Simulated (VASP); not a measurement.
Consider the following.

```xyz
1
Lattice="0.0000 2.7400 2.7400 2.7400 0.0000 2.7400 2.7400 2.7400 0.0000" Properties=species:S:1:pos:R:3 pbc="T T T"
Yb     0.0000     0.0000     0.0000
```

Level of theory: TPSS meta-GGA, VASP's PBE PAW potentials (set 64) (plane waves; VASP 6.6.1). Run with 520 eV cut-off, 10×10×10 Γ-centred mesh, first-order Methfessel-Paxton smearing of 0.10 eV, potentials Yb_2.

The potential is for divalent Yb, with the filled 4f shell frozen in the core, so the 4f levels are missing from the bands. Energy and stress use the plane-wave basis of the starting cell.

Task: The ions, cell shape and volume are relaxed. Which structure does the run end with?

Result: 
```xyz
1
Lattice="0.0000 2.6894 2.6894 2.6894 0.0000 2.6894 2.6894 2.6894 0.0000" Properties=species:S:1:pos:R:3 pbc="T T T"
Yb     0.0000     0.0000     0.0000
```
Space group Fm-3m (225), at a tolerance of 0.03 Å.

Task: How do energy and volume change from the first to the last step?

Result: The energy (σ→0) changes by -5.6 meV/atom and the volume by -5.4 %, in 3 ionic steps.

The crystal is elemental Yb in the fcc structure. This run relaxes it. Symmetry was kept, so distortions that lower it aren't found.
